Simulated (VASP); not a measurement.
Given:

```
Cs
1.0
    8.69681     0.00000     0.00000
   -4.34841     7.53166     0.00000
    0.00000     0.00000    25.77328
Cs
6
Direct
  0.33333   0.66667   0.33830
  0.00000   0.00000   0.40030
  0.66667   0.33333   0.45834
  0.33333   0.66667   0.54166
  0.00000   0.00000   0.59970
  0.66667   0.33333   0.66170
```

These are PBE GGA, VASP's PBE PAW potentials (set 64) (plane waves; VASP) values and carry that method's errors. Run with PREC = Normal, 400 eV cut-off, 4×4×1 Γ-centred mesh, first-order Methfessel-Paxton smearing of 0.10 eV, potentials Cs_sv.

Unless said otherwise, spin-orbit coupling is left out, though it shifts the bands of the heavy elements here.

Q: What does the run give for the energy per atom (σ→0), band gap (on the k-mesh) with the smallest direct gap where there is one?

A: 
```json
{
  "band gap (on the k-mesh)": "none (metal, semimetal or under 0.01 eV)",
  "energy per atom (σ→0)": "-0.744 eV/atom"
}
```

Only differences to runs with the same potentials and settings are physical.

The cell is a thin slab with vacuum, built from Cs (bcc): (111) face.
